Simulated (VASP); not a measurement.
Here is the system:

```xyz
8
Lattice="-2.6806 2.6806 5.2150 2.6806 -2.6806 5.2150 2.6806 2.6806 -5.2150" Properties=species:S:1:pos:R:3 pbc="T T T"
Zn     0.0000     0.0000     0.0000
Zn     0.0000     2.6806     2.6075
Si     0.0000     0.0000     5.2150
Si     2.6806     0.0000     2.6075
P      1.2597     1.3403     6.5187
P      1.3403    -1.2597     3.9112
P      1.4210     1.3403     1.3037
P      1.3403     3.9403    -1.3037
```

Level of theory: PBEsol GGA, VASP's PBE PAW potentials (set 64) (plane waves; VASP). Settings: 500 eV cut-off, 6×6×6 Γ-centred mesh, Gaussian smearing of 0.050 eV, potentials Zn Si P.

Energy and stress use the plane-wave basis of the starting cell.

Question: The ions, cell shape and volume at an external pressure of 5.0 GPa are relaxed. Which structure does the run end with?

Answer: 
```xyz
8
Lattice="-2.6366 2.6366 5.1407 2.6366 -2.6366 5.1407 2.6366 2.6366 -5.1407" Properties=species:S:1:pos:R:3 pbc="T T T"
Zn    -2.6366     2.6366     5.1407
Zn     0.0000     2.6366     2.5703
Si     0.0000     0.0000     5.1407
Si     2.6366     0.0000     2.5703
P      1.2477     1.3183     6.4259
P      1.3183    -1.2477     3.8555
P      1.3889     1.3183     1.2852
P      1.3183     3.8843    -1.2852
```
Space group I-42d (122), at a tolerance of 0.03 Å.

Question: How do energy and volume change from the first to the last step?

Answer: The energy (σ→0) changes by +12.7 meV/atom and the volume by -4.6 %, in 8 ionic steps.

| step | E(σ→0) (eV) | max force (eV/Å) | pressure (GPa) | volume (Å³) |
|---|---|---|---|---|
| 1 | -40.2365 | 0.010 | 0.00 | 149.89 |
| 2 | -39.8891 | 0.210 | 9.76 | 137.57 |
| 3 | -40.1327 | 0.115 | 4.95 | 142.93 |
| 4 | -40.1284 | 0.117 | 5.10 | 142.79 |
| 5 | -40.1279 | 0.045 | 5.10 | 142.72 |
| 6 | -40.1269 | 0.003 | 5.11 | 142.68 |
| 7 | -40.1268 | 0.000 | 5.11 | 142.68 |
| 8 | -40.1352 | 0.003 | 4.89 | 142.95 |

The compound is ZnSiP2 in the chalcopyrite structure. This run relaxes it under an external pressure of 5 GPa. Symmetry was kept, so distortions that lower it aren't found.
